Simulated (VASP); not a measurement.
# H21C12N7 in VASP: further runs, part 2 of 2

VASP 6.6.1.

## (3) Single point, r2SCAN+D3(BJ)

Input file POSCAR:

```
H21C12N7
1.0
    7.6562770000      0.0000000000      0.0000000000
    0.0000000000      7.6562770000      0.0000000000
    0.0000000000      0.0000000000      7.6562770000
N H C
7 21 12
Direct
    0.2750150000      1.0020334000      0.0786008000
    0.9982583000      0.3167853000      0.6722595000
    0.5260682000      0.8977891000      0.3420229000
    0.4274240000      0.6229444000      1.0310598000
    0.3755722000      0.5200952000      0.3691202000
    0.9766421000      0.8110653000      0.9078160000
    0.6673864000      0.5344473000      0.2391302000
    0.3398450000      1.0240418000     -0.0351970000
    0.2366813000      0.8749125000      0.0757668000
    0.1639734000      1.0746651000      0.0729776000
    0.6881734000      0.4365751000      0.9221612000
    0.6768586000      0.2052207000      0.9114429000
    0.8299721000      0.3074020000      1.0524500000
    0.7150094000      0.7279130000      0.6712591000
    0.4876238000      0.6960885000      0.7036747000
    0.6056023000      0.5545281000      0.5629285000
    0.3688420000      0.3988222000      0.6856753000
    0.4536641000      0.2523550000      0.8441693000
    0.2285388000      0.3078683000      0.8463308000
    0.1025585000      0.8200614000      0.2772673000
    0.0964650000      0.6706307000      0.1000637000
   -0.0201961000      0.6241406000      0.2949910000
    0.9940880000      0.9383765000      0.5122902000
    1.0973585000      0.7308429000      0.5180147000
    0.8659863000      0.7450951000      0.5123968000
    0.4973187000      0.1755052000      0.3623809000
    0.5799593000      0.1379794000      0.1490031000
    0.7231031000      0.1327705000      0.3313502000
    0.7648696000      0.3164474000      0.9259310000
    0.8940540000      0.3166344000      0.7855198000
    0.5931957000      0.6891856000      0.6081020000
    0.5560395000      0.8046510000      0.4608230000
    0.3599474000      0.3574506000      0.8218241000
    0.3972968000      0.5044057000      0.9376394000
    0.0989596000      0.6819228000      0.2421674000
    0.2520691000      0.5923487000      0.3124378000
    0.9846690000      0.8055553000      0.5632512000
    0.9802260000      0.8086052000      0.7539733000
    0.6085036000      0.1967868000      0.2757079000
    0.6410962000      0.3836873000      0.2554615000
```

Input file INCAR.step1:

```
PREC     = Accurate       # precision mode
ENCUT    = 520            # plane-wave cutoff, eV
ISMEAR   = -1             # smearing method
SIGMA    = 0.05           # smearing width, eV
LREAL    = Auto         
LASPH    = True           # aspherical terms in the spheres
NELM     = 100            # most SCF steps
NBANDS   = 78             # bands
GGA      = PE             # functional
ALGO     = Normal         # electronic algorithm
EDIFF    = 1E-4           # SCF threshold, eV
LWAVE    = True           # write WAVECAR
LCHARG   = False          # write CHGCAR
```

Input file INCAR.step2:

```
PREC     = Accurate       # precision mode
ENCUT    = 520            # plane-wave cutoff, eV
EDIFF    = 1E-6           # SCF threshold, eV
ISMEAR   = -1             # smearing method
SIGMA    = 0.05           # smearing width, eV
LREAL    = Auto         
LASPH    = True           # aspherical terms in the spheres
NELM     = 100            # most SCF steps
ALGO     = Normal         # electronic algorithm
ISIF     = 2              # what is computed and relaxed
LWAVE    = False          # write WAVECAR
LCHARG   = False          # write CHGCAR
METAGGA  = R2SCAN         # meta-GGA
LMIXTAU  = True         
IVDW     = 12             # dispersion correction
VDW_S6   = 1.0          
VDW_S8   = 0.78981345   
VDW_A1   = 0.49484001   
VDW_A2   = 5.73083694   
NBANDS   = 78             # bands
ISTART   = 1
```

Input file KPOINTS:

```
Automatic mesh
0
Gamma
  1 1 1
```

Potentials or basis: VASP PAW PBE potentials, release 64 (N, H, C).

Launch:

```
> cat potpaw_PBE.64/N/POTCAR potpaw_PBE.64/H/POTCAR potpaw_PBE.64/C/POTCAR > POTCAR
> cp INCAR.step1 INCAR
> mpirun -np 1 vasp_gam > vasp.out
> cp INCAR.step2 INCAR
> mpirun -np 1 vasp_gam > vasp.out
```

OUTCAR:

```text
PREC = Accurate
   ENCUT = 520
   EDIFF = 1E-6
   ISMEAR = -1
   LREAL = Auto
   LASPH = True
   NELM = 100
   ISIF = 2
   METAGGA = R2SCAN
   IVDW = 12
   ISTART = 1
 IVDW          = 12

 ion  position               nearest neighbor table
   1  0.275  0.002  0.079-  10 1.02   9 1.02   8 1.02
   2  0.998  0.317  0.672-  30 1.18
   3  0.526  0.898  0.342-  32 1.18
   4  0.427  0.623  0.031-  34 1.18
   5  0.376  0.520  0.369-  36 1.18
   6  0.977  0.811  0.908-  38 1.18
   7  0.667  0.534  0.239-  40 1.18
[... 19 lines left out ...]
  27  0.580  0.138  0.149-  39 1.09
  28  0.723  0.133  0.331-  39 1.09
  29  0.765  0.316  0.926-  11 1.09  13 1.09  12 1.09  30 1.46
  30  0.894  0.317  0.786-   2 1.18  29 1.46
  31  0.593  0.689  0.608-  14 1.09  16 1.09  15 1.09  32 1.46
  32  0.556  0.805  0.461-   3 1.18  31 1.46
  33  0.360  0.357  0.822-  19 1.09  18 1.09  17 1.09  34 1.46
  34  0.397  0.504  0.938-   4 1.18  33 1.46
  35  0.099  0.682  0.242-  21 1.09  22 1.09  20 1.09  36 1.46
  36  0.252  0.592  0.312-   5 1.18  35 1.46
[... 245 lines left out ...]
 fundamental gap:      4.5399474103
 Fermi energy:        -0.8763565952

 k-point     1 :       0.0000    0.0000    0.0000
  band No.  band energies     occupation
      1     -20.3206      2.00000
      2     -20.2123      2.00000
      3     -20.0849      2.00000
      4     -19.6394      2.00000
      5     -19.3079      2.00000
      6     -19.2908      2.00000
[... 56 lines left out ...]
     63       4.3853      0.00000
     64       4.6455      0.00000
 [bands above 64 left out]

------------------------ aborting loop because EDIFF is reached ----------------------------------------

 Edisp (eV)   -1.09388

 E8    (eV) :    -0.1880

  FORCE on cell =-STRESS in cart. coord.  units (eV):
  Direction    XX          YY          ZZ          XY          YZ          ZX
  --------------------------------------------------------------------------------------
  -------------------------------------------------------------------------------------
  Total       6.55143    -1.34492     1.91023     1.81189     0.45515    -2.02023
  in kB      23.38803    -4.80124     6.81935     6.46830     1.62484    -7.21205
  external pressure =        8.47 kB  Pullay stress =        0.00 kB

 VOLUME and BASIS-vectors are now :
 -----------------------------------------------------------------------------
  energy-cutoff  :      520.00
  volume of cell :      448.80
      direct lattice vectors                 reciprocal lattice vectors
     7.656277000  0.000000000  0.000000000     0.130611784  0.000000000  0.000000000
     0.000000000  7.656277000  0.000000000     0.000000000  0.130611784  0.000000000
     0.000000000  0.000000000  7.656277000     0.000000000  0.000000000  0.130611784

 POSITION                                       TOTAL-FORCE (eV/Angst)
 -----------------------------------------------------------------------------------
      2.10559      0.01557      0.60179        -0.120901      0.333345     -0.171751
      7.64294      2.42540      5.14700        -1.629358      0.000958      1.423880
      4.02772      6.87372      2.61862         0.510922     -2.439655      2.357386
      3.27248      4.76943      0.23780        -0.677858     -1.331607     -2.307446
      2.87548      3.98199      2.82609        -3.611653      0.550271      0.300730
      7.47744      6.20974      6.95049        -0.359775      0.147356     -2.726974
[... 32 lines left out ...]
      4.65887      1.50665      2.11090         0.056189      1.304372     -0.035758
      4.90841      2.93762      1.95588         1.001833      1.896275      0.202956
 -----------------------------------------------------------------------------------
    total drift:                                0.021081     -0.008245     -0.018245

  FREE ENERGIE OF THE ION-ELECTRON SYSTEM (eV)
  ---------------------------------------------------
  free  energy   TOTEN  =      -253.2699004509 eV

  energy  without entropy=     -253.2699004508  energy(sigma->0) =     -253.26990045
```

OUTCAR.step1:

```text
PREC = Accurate
   ENCUT = 520
   ISMEAR = -1
   LREAL = Auto
   LASPH = True
[... 382 lines left out ...]
      2.87548      3.98199      2.82609        -2.919928      0.173300      0.562793
      7.47744      6.20974      6.95049        -0.346294      0.150898     -1.936970
[... 32 lines left out ...]
      4.65887      1.50665      2.11090         0.113033      1.350234     -0.028712
      4.90841      2.93762      1.95588         0.858194      1.208567      0.266120
 -----------------------------------------------------------------------------------
    total drift:                                0.022503     -0.007448     -0.020365

  FREE ENERGIE OF THE ION-ELECTRON SYSTEM (eV)
  ---------------------------------------------------
  free  energy   TOTEN  =      -236.6713726073 eV

  energy  without entropy=     -236.6713726073  energy(sigma->0) =     -236.67137261
```

Run time: 3 min. Hardware: 1 thread of Intel Xeon Platinum 8488C (Sapphire Rapids), shared host; peak memory 0.53 GiB.

Results:

```yaml
Free_energy: -253.2699 eV
Pressure: 0.8 GPa
Largest_force: 3.666 eV/Å
Band_gap_on_the_k_mesh: 4.54 eV, direct
Dispersion_energy_per_atom: -0.027 eV
```

Forces on the atoms (eV/Å):
```
N   -0.121  0.333 -0.172
N   -1.629  0.001  1.424
N    0.511 -2.440  2.357
N   -0.678 -1.332 -2.307
N   -3.612  0.550  0.301
N   -0.360  0.147 -2.727
N    1.053 -2.657  0.293
H   -0.136 -0.143  0.082
H    0.387  0.463 -0.195
H   -0.017 -0.079 -0.169
H    0.256 -0.013  0.079
H    0.297 -0.050 -0.070
H    0.077  0.070 -0.314
H   -0.639 -0.047  0.288
H    0.054  0.075 -0.053
H    0.005  0.187 -0.116
H   -0.128  0.035 -0.171
H   -0.176  0.102 -0.044
H    0.182  0.108 -0.131
H    0.063 -0.183 -0.236
H    0.008 -0.141  0.440
H   -0.011 -0.122 -0.251
H    0.022  0.078  0.096
H   -0.194  0.220  0.709
H    0.505  0.109 -0.116
H    0.132  0.260 -0.294
H   -0.184 -0.043  0.415
H   -0.025  0.134 -0.042
C    0.901 -0.081 -0.928
C    0.897 -0.094 -1.205
C   -0.191  0.328 -0.037
C   -0.334  1.098 -1.144
C    0.043  0.275  0.553
C    0.046  1.126  0.697
C    0.622 -0.796 -0.407
C    0.954 -0.836  0.741
C    0.368  0.032  0.795
C   -0.010  0.124  1.694
C    0.056  1.304 -0.036
C    1.002  1.896  0.203
```

Levels at points of the mesh, in eV from the valence-band top:
| k point | band 50 | band 51 | band 52 | band 53 | band 54 | band 55 |
| --- | --- | --- | --- | --- | --- | --- |
| (0.00, 0.00, 0.00) | -1.25 | -0.76 | 0.00 | 4.54 | 4.83 | 4.95 |

Caveat: the standard files for N, O and F lose accuracy on very short bonds; the PAW data sets were made with another functional, which shifts forces and pressure a little.

## (4) Single point, r2SCAN+D3(BJ)

Input file POSCAR:

```
H21C12N7
1.0
    7.6562770000      0.0000000000      0.0000000000
    0.0000000000      7.6562770000      0.0000000000
    0.0000000000      0.0000000000      7.6562770000
N H C
7 21 12
Direct
    0.3935594284      0.9656390436      0.0230399187
    0.8944164376      0.2637574372      0.5911881192
    0.3920573929      0.9378971006      0.4291511396
    0.4111267134      0.5188814355      0.9762969652
    0.2925312133      0.4685175314      0.3966418665
    0.9563786681      0.9246791881      0.9156800361
    0.7126570786      0.5717792081      0.3074470790
    0.3554207874      0.8658255181     -0.0523753255
    0.4520082019      0.9099592400      0.1289268923
    0.2851777698      1.0256682197      0.0796470661
    0.7519973481      0.4442498619      0.9312881444
    0.6935746969      0.2243257395      0.9464521725
    0.9154971796      0.2962928327      0.9975344413
    0.6580352304      0.8227497516      0.7244905063
    0.4653044815      0.7039713950      0.7464855308
    0.6363275519      0.6457577227      0.5889285354
    0.2951565101      0.3291416964      0.6287781908
    0.3990451234      0.1713757222      0.7659075031
    0.1784548809      0.2174555597      0.7908935374
    0.1435815345      0.8017212543      0.2106768081
    0.1126004192      0.6309202240      0.0562806179
   -0.0397712883      0.6519487213      0.2347224376
    1.0575113727      0.9567313199      0.5160471597
    1.1305625436      0.7503777619      0.5898297567
    0.8945731718      0.7970061689      0.5282593616
    0.5638510728      0.2145429169      0.4313454176
    0.5041353650      0.2422195540      0.2049298896
    0.7191093008      0.1694557289      0.2718553678
    0.7982077973      0.3147744001      0.9152490172
    0.8514451606      0.2863140923      0.7392235156
    0.5613041430      0.7470341003      0.6540385098
    0.4681387573      0.8545145375      0.5309499643
    0.3048870881      0.2784643241      0.7642879170
    0.3598224045      0.4104997768      0.8861356505
    0.0981678171      0.6665511188      0.1985821568
    0.2037152000      0.5558968151      0.3103858442
    1.0146576463      0.8366468455      0.5880142529
    0.9822267402      0.8871021777      0.7722944193
    0.6046933777      0.2530995156      0.3012691416
    0.6642131678      0.4304833798      0.3041295397
```

Input file INCAR.step1:

```
SYSTEM = H21C12N7
PREC = Accurate
ENCUT = 520
ISMEAR = -1
SIGMA = 0.05
LREAL = Auto
LASPH = .TRUE.
NELM = 100
NBANDS = 78
GGA = PE
ALGO = Normal
EDIFF = 1E-4
LWAVE = .TRUE.
LCHARG = .FALSE.
```

Input file INCAR.step2:

```
SYSTEM = H21C12N7
PREC = Accurate
ENCUT = 520
EDIFF = 1E-7
ISMEAR = -1
SIGMA = 0.05
LREAL = Auto
LASPH = .TRUE.
NELM = 100
ALGO = Normal
ISIF = 2
LWAVE = .FALSE.
LCHARG = .FALSE.
METAGGA = R2SCAN
LMIXTAU = .TRUE.
IVDW = 12
VDW_S6 = 1.0
VDW_S8 = 0.78981345
VDW_A1 = 0.49484001
VDW_A2 = 5.73083694
NBANDS = 78
ISTART = 1
```

Input file KPOINTS:

```
regular mesh
0
G
  1 1 1
  0 0 0
```

Potentials or basis: VASP PAW PBE potentials, release 64 (N, H, C).

Launch:

```
> cat potpaw_PBE.64/N/POTCAR potpaw_PBE.64/H/POTCAR potpaw_PBE.64/C/POTCAR > POTCAR
> cp INCAR.step1 INCAR
> mpirun -np 1 vasp_gam > vasp.out
> cp INCAR.step2 INCAR
> mpirun -np 1 vasp_gam > vasp.out
```

OUTCAR:

```text
SYSTEM = H21C12N7
   PREC = Accurate
   ENCUT = 520
   EDIFF = 1E-7
   ISMEAR = -1
   LREAL = Auto
   LASPH = .TRUE.
   NELM = 100
   ISIF = 2
   METAGGA = R2SCAN
   IVDW = 12
   ISTART = 1
 IVDW          = 12

 ion  position               nearest neighbor table
   1  0.394  0.966  0.023-   8 1.00   9 1.02  10 1.04
   2  0.894  0.264  0.591-  30 1.19
   3  0.392  0.938  0.429-  32 1.16
   4  0.411  0.519  0.976-  34 1.15
   5  0.293  0.469  0.397-  36 1.16
[... 356 lines left out ...]
  -------------------------------------------------------------------------------------
  Total       0.30669     4.82402    -2.59079     2.87197     0.42081     0.01995
  in kB       1.09486    17.22133    -9.24891    10.25267     1.50224     0.07123
  external pressure =        3.02 kB  Pullay stress =        0.00 kB

 VOLUME and BASIS-vectors are now :
 -----------------------------------------------------------------------------
  energy-cutoff  :      520.00
  volume of cell :      448.80
      direct lattice vectors                 reciprocal lattice vectors
     7.656277000  0.000000000  0.000000000     0.130611784  0.000000000  0.000000000
     0.000000000  7.656277000  0.000000000     0.000000000  0.130611784  0.000000000
     0.000000000  0.000000000  7.656277000     0.000000000  0.000000000  0.130611784

 POSITION                                       TOTAL-FORCE (eV/Angst)
 -----------------------------------------------------------------------------------
      3.01320      7.39320      0.17640        -0.137718      1.019697      1.145860
      6.84790      2.01940      4.52630        -0.962609      0.484366      3.475628
      3.00170      7.18080      3.28570         0.185198     -0.312157      0.610392
      3.14770      3.97270      7.47480         0.460962      1.027716      0.836711
      2.23970      3.58710      3.03680        -0.255975      0.173846      0.034827
      7.32230      7.07960      7.01070        -0.113294      0.256371      0.868867
[... 32 lines left out ...]
      4.62970      1.93780      2.30660         1.351811     -0.202347      0.328439
      5.08540      3.29590      2.32850        -0.511780     -1.343941      0.117320
 -----------------------------------------------------------------------------------
    total drift:                                0.012074      0.003198     -0.010911

  FREE ENERGIE OF THE ION-ELECTRON SYSTEM (eV)
  ---------------------------------------------------
  free  energy   TOTEN  =      -256.5738931808 eV

  energy  without entropy=     -256.5738931807  energy(sigma->0) =     -256.57389318
```

OSZICAR.step1:

```text
N       E                     dE             d eps       ncg     rms          rms(c)
DAV:   1     0.716911229054E+03    0.71691E+03   -0.52989E+04   156   0.120E+03
DAV:   2    -0.178249198798E+03   -0.89516E+03   -0.85219E+03   194   0.281E+02
DAV:   3    -0.262773720001E+03   -0.84525E+02   -0.83855E+02   192   0.913E+01
DAV:   4    -0.264736016260E+03   -0.19623E+01   -0.19563E+01   200   0.161E+01
DAV:   5    -0.264785356337E+03   -0.49340E-01   -0.49307E-01   200   0.236E+00    0.284E+01
DAV:   6    -0.243533125796E+03    0.21252E+02   -0.44452E+01   184   0.195E+01    0.149E+01
DAV:   7    -0.240368510425E+03    0.31646E+01   -0.78880E+00   200   0.895E+00    0.779E+00
DAV:   8    -0.239870775180E+03    0.49774E+00   -0.14276E+00   192   0.428E+00    0.301E+00
DAV:   9    -0.239845578485E+03    0.25197E-01   -0.20601E-01   200   0.167E+00    0.725E-01
DAV:  10    -0.239849351449E+03   -0.37730E-02   -0.30095E-02   184   0.718E-01    0.327E-01
DAV:  11    -0.239852245322E+03   -0.28939E-02   -0.64616E-03   168   0.344E-01    0.176E-01
DAV:  12    -0.239853061835E+03   -0.81651E-03   -0.14359E-03   184   0.195E-01    0.692E-02
DAV:  13    -0.239853079059E+03   -0.17224E-04   -0.61267E-04   176   0.124E-01
   1 F= -.23985308E+03 E0= -.23985308E+03  d E =-.674763E-10
```

It took 2.9 min on 1 thread of Intel Xeon Platinum 8488C (Sapphire Rapids), shared host; peak memory 0.54 GiB.

What came out:

```
Free energy                : -256.5739 eV
Pressure                   : 0.3 GPa
Largest force              : 4.465 eV/Å
Band gap on the k mesh     : 5.34 eV, direct
Dispersion energy per atom : -0.027 eV
```

Forces on the atoms (eV/Å):
```
N   -0.138  1.020  1.146
N   -0.963  0.484  3.476
N    0.185 -0.312  0.610
N    0.461  1.028  0.837
N   -0.256  0.174  0.035
N   -0.113  0.256  0.869
N    0.587  1.812  0.014
H   -0.490 -0.331 -0.144
H    0.120 -0.046 -0.212
H    0.636 -0.620 -0.793
H   -0.401  1.090  0.175
H    0.026 -0.258  0.307
H   -0.590 -0.133  0.066
H   -0.042  0.444  0.291
H   -0.032 -0.712  0.444
H   -0.460 -0.412 -0.179
H    0.158  0.145  0.506
H    0.101  0.026  0.100
H    0.104  0.293  0.372
H   -0.197 -0.162  0.088
H    0.018  0.105  1.231
H    0.080  0.205 -0.018
H   -0.221 -0.574  0.520
H   -0.913 -0.192 -0.408
H   -0.225 -0.853 -0.318
H   -0.390  0.071 -0.071
H   -0.556 -0.371 -0.257
H   -0.472  0.144 -0.146
C    0.893 -0.661  0.264
C    0.967 -0.502 -4.330
C    0.173  0.776 -0.220
C    0.158  0.245 -0.840
C   -0.080 -0.425 -0.680
C   -0.734 -1.265 -1.176
C    0.214 -0.380 -0.669
C    0.081  0.075 -0.605
C    1.271  1.787  1.204
C    0.201 -0.427 -1.936
C    1.352 -0.202  0.328
C   -0.512 -1.344  0.117
```

Caveat: the standard files for N, O and F lose accuracy on very short bonds; the PAW data sets were made with another functional, which shifts forces and pressure a little. r2SCAN opens gaps a little over a GGA but as a rule still falls short of measured ones.
